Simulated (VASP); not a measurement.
Calculation: PBE GGA, VASP's PBE PAW potentials (set 64) (plane waves; VASP).

Input for VASP

### KPOINTS
```
k-points along high-symmetry lines
15
Line-mode
Reciprocal
  0.000000   0.000000   0.000000 ! GAMMA
  0.500000   0.000000   0.500000 ! X

  0.500000   0.000000   0.500000 ! X
  0.625000   0.250000   0.625000 ! U

  0.375000   0.375000   0.750000 ! K
  0.000000   0.000000   0.000000 ! GAMMA

  0.000000   0.000000   0.000000 ! GAMMA
  0.500000   0.500000   0.500000 ! L

  0.500000   0.500000   0.500000 ! L
  0.500000   0.250000   0.750000 ! W

  0.500000   0.250000   0.750000 ! W
  0.500000   0.000000   0.500000 ! X
```

POSCAR:
```
ZnAl2O4
1
    0.0000000000     4.0884648403     4.0884648403
    4.0884648403     0.0000000000     4.0884648403
    4.0884648403     4.0884648403     0.0000000000
Al Zn O
4 2 8
Direct
  0.6250000000   0.1250000000   0.6250000000
  0.1250000000   0.6250000000   0.6250000000
  0.6250000000   0.6250000000   0.1250000000
  0.6250000000   0.6250000000   0.6250000000
  0.0000000000   0.0000000000   0.0000000000
  0.2500000000   0.2500000000   0.2500000000
  0.3894482396   0.8316552810   0.3894482396
  0.4183447190   0.8605517604   0.8605517604
  0.3894482396   0.3894482396   0.8316552810
  0.8605517604   0.4183447190   0.8605517604
  0.3894482396   0.3894482396   0.3894482396
  0.8605517604   0.8605517604   0.8605517604
  0.8316552810   0.3894482396   0.3894482396
  0.8605517604   0.8605517604   0.4183447190
```

INCAR:
```
# general
SYSTEM  = ZnAl2O4
PREC    = Accurate
ENCUT   = 520
LREAL   = Auto
LASPH   = .TRUE.
ICHARG  = 11

# electronic loop
EDIFF   = 1E-7
NELM    = 100
ALGO    = Normal
LMAXMIX = 4

# smearing
ISMEAR  = 0
SIGMA   = 0.05

# functional
GGA     = PE

# output
LWAVE   = .FALSE.
LCHARG  = .FALSE.
LORBIT  = 11
```

POTCAR, in this order: Al Zn O (PBE.64 set). Program: vasp_std. Read from the step before: CHGCAR.

The run wrote:

### OSZICAR
```
       N       E                     dE             d eps       ncg     rms          rms(c)
DAV:   1     0.898379264198E+03    0.89838E+03   -0.40332E+04  9000   0.196E+03
DAV:   2     0.383675506828E+02   -0.86001E+03   -0.82678E+03 10088   0.499E+02
DAV:   3    -0.877200569075E+02   -0.12609E+03   -0.12361E+03  9834   0.185E+02
DAV:   4    -0.929764076004E+02   -0.52564E+01   -0.52190E+01 10604   0.414E+01
DAV:   5    -0.930748373470E+02   -0.98430E-01   -0.98246E-01 10776   0.562E+00
DAV:   6    -0.930777529208E+02   -0.29156E-02   -0.29135E-02 10652   0.903E-01
DAV:   7    -0.930778860641E+02   -0.13314E-03   -0.13311E-03 10982   0.183E-01
DAV:   8    -0.930778916337E+02   -0.55696E-05   -0.55687E-05 10898   0.374E-02
DAV:   9    -0.930778919134E+02   -0.27972E-06   -0.27974E-06 10190   0.789E-03
DAV:  10    -0.930778919271E+02   -0.13665E-07   -0.13638E-07  7412   0.181E-03
   1 F= -.93077892E+02 E0= -.93077892E+02  d E =-.467379E-12
```

File OUTCAR:
```
 val. band max:        3.9807370957   @ k =   0.0804   0.0804   0.1607

 cond. band min:       7.8202517476   @ k =   0.0000   0.0000   0.0000



 k-point     1 :       0.0000    0.0000    0.0000
  band No.  band energies     occupation
      1     -14.8450      2.00000
      2     -13.4447      2.00000
      3     -12.8688      2.00000
      4     -12.8687      2.00000
      5     -12.8687      2.00000
      6     -12.5309      2.00000
      7     -12.5309      2.00000
      8     -12.5309      2.00000
      9      -2.4588      2.00000
     10      -1.9431      2.00000
     11      -1.9431      2.00000
     12      -1.9431      2.00000
     13      -1.7541      2.00000
     14      -1.5341      2.00000
     15      -1.5341      2.00000
     16      -0.3253      2.00000
     17      -0.3252      2.00000
     18      -0.3252      2.00000
     19      -0.3187      2.00000
     20      -0.3186      2.00000
     21      -0.3186      2.00000
     22       0.0834      2.00000
     23       0.0834      2.00000
     24       0.8211      2.00000
     25       0.8211      2.00000
     26       1.7015      2.00000
     27       1.7016      2.00000
     28       1.7016      2.00000
     29       2.0988      2.00000
     30       2.0988      2.00000
     31       2.0988      2.00000
     32       2.7029      2.00000
     33       2.7029      2.00000
     34       3.0505      2.00000
     35       3.0505      2.00000
     36       3.0505      2.00000
     37       3.5008      2.00000
     38       3.5008      2.00000
     39       3.5008      2.00000
     40       3.9791      2.00000
     41       3.9791      2.00000
     42       3.9791      2.00000
     43       7.8203      0.00000
     44      10.9799      0.00000
     45      11.7130      0.00000
     46      11.7130      0.00000
     47      11.7130      0.00000
     48      12.3288      0.00000
     49      12.3288      0.00000
     50      12.3375      0.00000

 k-point     2 :       0.0357    0.0000    0.0357
...
```

The density is held fixed in this step, so its total energy and stress have no physical meaning.

The compound is ZnAl2O4 in the spinel structure. It was relaxed first.
